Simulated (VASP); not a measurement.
Level of theory: PBEsol GGA, VASP's PBE PAW potentials (set 64) (plane waves; VASP).

Input for VASP

### KPOINTS
```
Automatic mesh
0
Gamma
8 8 8
0 0 0
```

### INCAR
```
! general
SYSTEM =Mn3PtN
PREC   =Accurate
ENCUT  =520
LREAL  =F
LASPH  =T

! electronic loop
EDIFF  =1E-6
NELM   =100
ALGO   =Normal
LMAXMIX=6

! smearing
ISMEAR =1
SIGMA  =0.1

! functional
GGA    =PS

! spin
ISPIN  =2

! ions
IBRION =2
NSW    =60
ISIF   =3
EDIFFG =-0.02

! output
LWAVE  =F
LCHARG =F
LORBIT =10
```

POSCAR:
```
Mn3PtN
1
    3.7320784900     0.0000000000    -0.0000000000
   -0.0000000000     3.7320784900    -0.0000000000
    0.0000000000     0.0000000000     3.7320784900
Mn Pt N
3 1 1
Direct
  0.0000000000   0.5000000000   0.5000000000
  0.5000000000   0.0000000000   0.5000000000
  0.5000000000   0.5000000000   0.0000000000
  0.0000000000   0.0000000000   0.0000000000
  0.5000000000   0.5000000000   0.5000000000
```

POTCAR, in this order: Mn_pv Pt N (PBE.64 set). Program: vasp_std. The INCAR's line for the spin-polarised start is left out here.

The resulting files:

**OUTCAR**
```
 ion  position               nearest neighbor table
   1  0.000  0.500  0.500-   5 1.87   5 1.87   4 2.64   2 2.64   3 2.64   4 2.64   2 2.64   4 2.64
                             4 2.64   2 2.64   3 2.64   3 2.64   3 2.64   2 2.64
   2  0.500  0.000  0.500-   5 1.87   5 1.87   4 2.64   1 2.64   3 2.64   4 2.64   1 2.64   3 2.64
                             3 2.64   3 2.64   1 2.64   4 2.64   4 2.64   1 2.64
   3  0.500  0.500  0.000-   5 1.87   5 1.87   4 2.64   1 2.64   1 2.64   2 2.64   2 2.64   2 2.64
                             4 2.64   2 2.64   1 2.64   4 2.64   1 2.64   4 2.64
   4  0.000  0.000  0.000-   1 2.64   2 2.64   3 2.64   1 2.64   2 2.64   1 2.64   3 2.64   1 2.64
                             2 2.64   3 2.64   2 2.64   3 2.64
   5  0.500  0.500  0.500-   1 1.87   2 1.87   3 1.87   3 1.87   2 1.87   1 1.87
  LATTYP: Found a simple cubic cell.
 ALAT       =     3.7320784900
 Subroutine PRICEL returns:
 Original cell was already a primitive cell.
 Subroutine GETGRP returns: Found 48 space group operations
The static configuration has the point symmetry O_h .
The dynamic configuration has the point symmetry O_h .
The overall configuration has the point symmetry O_h .
 Subroutine INISYM returns: Found 48 space group operations
 Subroutine IBZKPT returns following result:
 Found     35 irreducible k-points:

 Following reciprocal coordinates:
            Coordinates               Weight
  0.000000  0.000000  0.000000      1.000000
  0.125000  0.000000  0.000000      6.000000
  0.250000  0.000000  0.000000      6.000000
  0.375000  0.000000  0.000000      6.000000
  0.500000  0.000000  0.000000      3.000000
  0.125000  0.125000  0.000000     12.000000
  0.250000  0.125000  0.000000     24.000000
  0.375000  0.125000  0.000000     24.000000
  0.500000  0.125000  0.000000     12.000000
  0.250000  0.250000  0.000000     12.000000
  0.375000  0.250000  0.000000     24.000000
  0.500000  0.250000  0.000000     12.000000
  0.375000  0.375000  0.000000     12.000000
  0.500000  0.375000  0.000000     12.000000
  0.500000  0.500000  0.000000      3.000000
  0.125000  0.125000  0.125000      8.000000
...
```

OSZICAR:
```
       N       E                     dE             d eps       ncg     rms          rms(c)
DAV:   1     0.660253754602E+03    0.66025E+03   -0.29452E+04  5324   0.189E+03
DAV:   2     0.333926195345E+01   -0.65691E+03   -0.62246E+03  5220   0.537E+02
DAV:   3    -0.508142629928E+02   -0.54154E+02   -0.51015E+02  5637   0.161E+02
DAV:   4    -0.524171198330E+02   -0.16029E+01   -0.15921E+01  5430   0.278E+01
DAV:   5    -0.524366613345E+02   -0.19542E-01   -0.19539E-01  5555   0.334E+00    0.416E+01
DAV:   6    -0.486069477965E+02    0.38297E+01   -0.44977E+01  6004   0.688E+01    0.206E+01
DAV:   7    -0.477161033924E+02    0.89084E+00   -0.34513E+01  5898   0.534E+01    0.169E+01
DAV:   8    -0.462222949231E+02    0.14938E+01   -0.27425E+00  6323   0.171E+01    0.607E+00
DAV:   9    -0.460944760639E+02    0.12782E+00   -0.77553E-01  5713   0.754E+00    0.215E+00
DAV:  10    -0.460968531705E+02   -0.23771E-02   -0.56302E-02  5275   0.210E+00    0.145E+00
DAV:  11    -0.461166018682E+02   -0.19749E-01   -0.18427E-02  5863   0.108E+00    0.160E+00
DAV:  12    -0.460996996340E+02    0.16902E-01   -0.65627E-03  5456   0.820E-01    0.138E+00
DAV:  13    -0.460605647839E+02    0.39135E-01   -0.56242E-02  5451   0.218E+00    0.926E-01
DAV:  14    -0.460404910694E+02    0.20074E-01   -0.27632E-02  5807   0.137E+00    0.107E+00
DAV:  15    -0.460325337789E+02    0.79573E-02   -0.33831E-03  5963   0.434E-01    0.123E+00
DAV:  16    -0.460751026693E+02   -0.42569E-01   -0.70214E-02  5698   0.256E+00    0.948E-01
DAV:  17    -0.460909098743E+02   -0.15807E-01   -0.16600E-02  5604   0.987E-01    0.105E+00
DAV:  18    -0.461564900266E+02   -0.65580E-01   -0.79091E-02  5560   0.257E+00    0.137E+00
DAV:  19    -0.461957239295E+02   -0.39234E-01   -0.41695E-02  5855   0.166E+00    0.146E+00
DAV:  20    -0.461537285308E+02    0.41995E-01   -0.44626E-02  5397   0.204E+00    0.141E+00
DAV:  21    -0.461580439875E+02   -0.43155E-02   -0.12761E-03  5210   0.300E-01    0.140E+00
DAV:  22    -0.461704607687E+02   -0.12417E-01   -0.33831E-03  5389   0.549E-01    0.134E+00
DAV:  23    -0.461782755082E+02   -0.78147E-02   -0.27866E-03  6258   0.421E-01    0.128E+00
DAV:  24    -0.461920722860E+02   -0.13797E-01   -0.57818E-03  5639   0.659E-01    0.124E+00
DAV:  25    -0.462029582540E+02   -0.10886E-01   -0.36012E-03  6007   0.509E-01    0.114E+00
DAV:  26    -0.462180325631E+02   -0.15074E-01   -0.87336E-03  5632   0.853E-01    0.890E-01
DAV:  27    -0.462129398169E+02    0.50927E-02   -0.22561E-03  5255   0.454E-01    0.103E+00
DAV:  28    -0.462247186295E+02   -0.11779E-01   -0.14577E-02  5422   0.112E+00    0.751E-01
DAV:  29    -0.462230563447E+02    0.16623E-02   -0.43637E-03  5567   0.528E-01    0.569E-01
DAV:  30    -0.462261108521E+02   -0.30545E-02   -0.40796E-03  5382   0.629E-01    0.523E-01
DAV:  31    -0.462270091911E+02   -0.89834E-03   -0.40676E-03  5642   0.532E-01    0.261E-01
DAV:  32    -0.462270486317E+02   -0.39441E-04   -0.51930E-04  5964   0.159E-01    0.278E-01
DAV:  33    -0.462270283636E+02    0.20268E-04   -0.29242E-04  5948   0.135E-01    0.281E-01
DAV:  34    -0.462268541572E+02    0.17421E-03   -0.97463E-04  5572   0.271E-01    0.316E-01
DAV:  35    -0.462269168484E+02   -0.62691E-04   -0.10627E-04  5403   0.746E-02    0.300E-01
DAV:  36    -0.462267856988E+02    0.13115E-03   -0.46269E-03  5481   0.647E-01    0.291E-01
DAV:  37    -0.462267767527E+02    0.89461E-05   -0.85329E-03  5455   0.917E-01    0.218E-01
DAV:  38    -0.462260679361E+02    0.70882E-03   -0.22662E-03  5701   0.397E-01    0.363E-01
DAV:  39    -0.462257847222E+02    0.28321E-03   -0.24299E-04  6336   0.114E-01    0.407E-01
DAV:  40    -0.462262030672E+02   -0.41834E-03   -0.20071E-04  5358   0.136E-01    0.344E-01
DAV:  41    -0.462262786517E+02   -0.75584E-04   -0.72395E-05  5706   0.587E-02    0.345E-01
DAV:  42    -0.462263009433E+02   -0.22292E-04   -0.37616E-06  4519   0.150E-02    0.341E-01
DAV:  43    -0.462262769301E+02    0.24013E-04   -0.18834E-06  3117   0.116E-02    0.349E-01
DAV:  44    -0.462263095493E+02   -0.32619E-04   -0.62611E-06  4585   0.221E-02    0.350E-01
DAV:  45    -0.462268898734E+02   -0.58032E-03   -0.85526E-04  5543   0.269E-01    0.196E-01
DAV:  46    -0.462270772012E+02   -0.18733E-03   -0.44426E-04  5486   0.134E-01    0.947E-02
DAV:  47    -0.462270800576E+02   -0.28564E-05   -0.54062E-05  5257   0.492E-02    0.764E-02
DAV:  48    -0.462271005999E+02   -0.20542E-04   -0.36000E-05  5145   0.345E-02    0.534E-02
DAV:  49    -0.462271074332E+02   -0.68333E-05   -0.22852E-05  4743   0.233E-02    0.372E-02
DAV:  50    -0.462271080293E+02   -0.59608E-06   -0.23311E-05  5258   0.270E-02    0.250E-02
DAV:  51    -0.462271083468E+02   -0.31751E-06   -0.73467E-06  3797   0.206E-02
   1 F= -.46227108E+02 E0= -.46227114E+02  d E =-.462271E+02  mag=    -0.0788
```

OUTCAR:
```
------------------------ aborting loop because EDIFF is reached ----------------------------------------
  FORCE on cell =-STRESS in cart. coord.  units (eV):
  Direction    XX          YY          ZZ          XY          YZ          ZX
  --------------------------------------------------------------------------------------
  Total       -0.0094456     -0.0094456     -0.0094456     -0.0000000     -0.0000000      0.0000000
  in kB       -0.2911318     -0.2911318     -0.2911318     -0.0000000     -0.0000000      0.0000000
  external PRESSURE =      -0.2911318 kB  Pullay stress =       0.0000000 kB
  volume of cell :       51.98
      direct lattice vectors                 reciprocal lattice vectors
     3.732078490  0.000000000  0.000000000     0.267947205  0.000000000  0.000000000
     0.000000000  3.732078490  0.000000000     0.000000000  0.267947205  0.000000000
     0.000000000  0.000000000  3.732078490     0.000000000  0.000000000  0.267947205
 POSITION                                       TOTAL-FORCE (eV/Angst)
 -----------------------------------------------------------------------------------
      0.00000      1.86604      1.86604         0.000000      0.000000      0.000000
      1.86604      0.00000      1.86604         0.000000      0.000000      0.000000
      1.86604      1.86604      0.00000         0.000000      0.000000      0.000000
      0.00000      0.00000      0.00000         0.000000      0.000000      0.000000
      1.86604      1.86604      1.86604         0.000000      0.000000      0.000000
 -----------------------------------------------------------------------------------
    total drift:                                0.000000      0.000000      0.000000
  FREE ENERGIE OF THE ION-ELECTRON SYSTEM (eV)
  ---------------------------------------------------
  free  energy   TOTEN  =       -46.2271083468 eV

  energy  without entropy=      -46.2271253934  energy(sigma->0) =      -46.22711403

 total charge

# of ion       s       p       d       tot
------------------------------------------
    1        0.349   6.418   5.238  12.005
    2        0.349   6.418   5.238  12.005
    3        0.349   6.418   5.238  12.005
    4        0.763   0.737   8.015   9.515
    5        1.257   2.574   0.000   3.831
--------------------------------------------------
tot          3.067  22.565  23.729  49.361

 magnetization (x)

# of ion       s       p       d       tot
------------------------------------------
    1       -0.000  -0.000  -0.025  -0.025
    2       -0.000  -0.000  -0.025  -0.025
    3       -0.000  -0.000  -0.025  -0.025
    4        0.000   0.001  -0.004  -0.003
    5        0.000   0.001   0.000   0.001
--------------------------------------------------
tot          0.001   0.002  -0.080  -0.078

 reached required accuracy - stopping structural energy minimisation
```
(Selected blocks of OUTCAR.)

OUTCAR:
```
 val. band max:       11.0661006854   @ k =   0.3750   0.1250   0.1250

 cond. band min:      11.0784641488   @ k =   0.3750   0.3750   0.0000


 Fermi energy:        11.0712477448

 spin component 1

 k-point     1 :       0.0000    0.0000    0.0000
  band No.  band energies     occupation
      1     -37.4756      1.00000
      2     -37.4756      1.00000
      3     -37.4756      1.00000
      4     -36.9724      1.00000
      5     -36.9724      1.00000
      6     -36.9724      1.00000
      7     -36.9685      1.00000
      8     -36.9685      1.00000
      9     -36.9685      1.00000
     10      -6.9440      1.00000
     11       2.9898      1.00000
     12       5.1016      1.00000
     13       5.1016      1.00000
     14       5.8707      1.00000
     15       5.8707      1.00000
     16       5.8707      1.00000
     17       5.9651      1.00000
     18       5.9651      1.00000
     19       5.9651      1.00000
     20       8.8734      1.00000
     21       8.8734      1.00000
     22       8.8734      1.00000
     23      10.4941      1.00000
     24      10.4941      1.00000
     25      11.4346     -0.00000
     26      11.4346     -0.00000
     27      12.0123     -0.00000
     28      12.0123     -0.00000
     29      12.0123     -0.00000
     30      12.0496     -0.00000
     31      12.2234     -0.00000
     32      12.2234     -0.00000
     33      12.2234     -0.00000
     34      14.9222      0.00000
     35      16.1482      0.00000
     36      16.1482      0.00000
     37      16.1482      0.00000

 k-point     2 :       0.1250    0.0000    0.0000
  band No.  band energies     occupation
      1     -37.4722      1.00000
      2     -37.4722      1.00000
      3     -37.4702      1.00000
      4     -36.9765      1.00000
      5     -36.9748      1.00000
      6     -36.9748      1.00000
      7     -36.9730      1.00000
      8     -36.9698      1.00000
      9     -36.9698      1.00000
...
```

The run starts ferromagnetic, with 3.61 μB on each Mn, but loses its moments and ends almost non-magnetic. Antiferromagnetic orders, common in such manganese nitrides, aren't covered here, so the small cell, the energy and the bands are those of this collapsed state and not of the magnetic ground state. Unless said otherwise, spin-orbit coupling is left out, though it shifts the bands of the heavy elements here.

The structure comes from a computed database's Mn3PtN entry (Pm-3m); how it stands against other phases isn't given here. It was relaxed first, which changed the volume by -17 %. The start is the result of an earlier pass.
